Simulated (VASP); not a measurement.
Computed with PBE GGA, VASP's PBE PAW potentials (set 64) (plane waves; VASP).

The input files of a VASP run:

**KPOINTS**
```
kpoints
0
G
8 8 4
```

**INCAR**
```
# general
SYSTEM  = ZrS2
PREC    = Accurate
ENCUT   = 400
LREAL   = .False.
LASPH   = .True.

# electronic loop
EDIFF   = 1E-2
NELM    = 100
ALGO    = Normal
LMAXMIX = 4

# smearing
ISMEAR  = 0
SIGMA   = 0.05

# functional
GGA     = PE

# ions
ISIF    = 2

# output
LWAVE   = .False.
LCHARG  = .False.
```

POSCAR:
```
ZrS2
3.660
  0.5000000000  -0.8660254098   0.0000000000
  0.5000000000   0.8660254098   0.0000000000
  0.0000000000   0.0000000000   1.5901639344
Zr S
1 2
Cartesian
  0.0000000000   0.0000000000   0.0000000000
  0.5000000000   0.2886757140   0.3975409836
  0.5000000000  -0.2886757140   1.1926229508
```

POTCAR, in this order: Zr_sv S (PBE.64 set). Program: vasp_std.

Output

**OSZICAR**
```
       N       E                     dE             d eps       ncg     rms          rms(c)
DAV:   1     0.148693853595E+03    0.14869E+03   -0.10675E+04  1128   0.113E+03
DAV:   2    -0.155704328941E+02   -0.16426E+03   -0.16215E+03  1488   0.289E+02
DAV:   3    -0.233542227145E+02   -0.77838E+01   -0.77731E+01  1944   0.598E+01
DAV:   4    -0.234955740700E+02   -0.14135E+00   -0.14133E+00  1576   0.724E+00
DAV:   5    -0.234993852769E+02   -0.38112E-02   -0.38111E-02  1704   0.926E-01    0.167E+01
DAV:   6    -0.214442570056E+02    0.20551E+01   -0.87163E+00  1280   0.164E+01    0.838E+00
DAV:   7    -0.213893344053E+02    0.54923E-01   -0.64547E-01  1744   0.483E+00    0.382E+00
DAV:   8    -0.213941470860E+02   -0.48127E-02   -0.81238E-02  1544   0.197E+00
   1 F= -.21394147E+02 E0= -.21394147E+02  d E =-.196543E-18
```

**OUTCAR**
```
------------------------ aborting loop because EDIFF is reached ----------------------------------------
  FORCE on cell =-STRESS in cart. coord.  units (eV):
  Direction    XX          YY          ZZ          XY          YZ          ZX
  --------------------------------------------------------------------------------------
  Total        0.7480900      0.7480900      0.3554881      0.0000000      0.0000000      0.0000000
  in kB       17.7520556     17.7520559      8.4356753      0.0000000      0.0000000      0.0000000
  external PRESSURE =      14.6465956 kB  Pullay stress =       0.0000000 kB
  volume of cell :       67.52
      direct lattice vectors                 reciprocal lattice vectors
     1.830000000 -3.169653000  0.000000000     0.273224044 -0.157745974  0.000000000
     1.830000000  3.169653000  0.000000000     0.273224044  0.157745974  0.000000000
     0.000000000  0.000000000  5.820000000     0.000000000  0.000000000  0.171821306
 POSITION                                       TOTAL-FORCE (eV/Angst)
 -----------------------------------------------------------------------------------
      0.00000      0.00000      0.00000         0.000000     -0.000000      0.000000
      1.83000      1.05655      1.45500         0.000000     -0.000000      0.069751
      1.83000     -1.05655      4.36500        -0.000000      0.000000     -0.069751
 -----------------------------------------------------------------------------------
    total drift:                               -0.000000      0.000000      0.000000
  FREE ENERGIE OF THE ION-ELECTRON SYSTEM (eV)
  ---------------------------------------------------
  free  energy   TOTEN  =       -21.3941470860 eV

  energy  without entropy=      -21.3941470860  energy(sigma->0) =      -21.39414709
```
(Selected blocks of OUTCAR.)

The compound is ZrS2 in the 1T layered structure. The cell was not relaxed at this level. The run is one of a series of settings (EDIFF = 1E-2 against the base run), some of them coarse on purpose.
